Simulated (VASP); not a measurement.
Given:

```
CELL_PARAMETERS angstrom
      1.77000    -3.06573     0.00000
      1.77000     3.06573     0.00000
      0.00000     0.00000     6.01000
ATOMIC_POSITIONS crystal
  Ti 0.00000 0.00000 0.00000
  Se 0.33333 0.66667 0.25500
  Se 0.66667 0.33333 0.74500
```
Cell charge -0.02.

Method: PBE GGA, VASP's PBE PAW potentials (set 64) (plane waves; VASP 6.6.1). Settings: NELECT = 24.02, 400 eV cut-off, 9×9×5 Γ-centred mesh, Gaussian smearing of 0.050 eV, potentials Ti_sv Se.

The cell is charged, with a uniform compensating background.

Q: Give the stress tensor in GPa (positive for a compressed cell).

A: 
```
1.19  0.00  0.00
0.00  1.19  0.00
0.00  0.00  2.58
```
The pressure is its mean diagonal, 1.66 GPa.

The compound is TiSe2 in the 1T layered structure. The cell was not relaxed at this level. The run is one of a series of settings (ISMEAR = 0, NELECT = 24.02, SIGMA = 0.05 against the base run), some of them coarse on purpose.
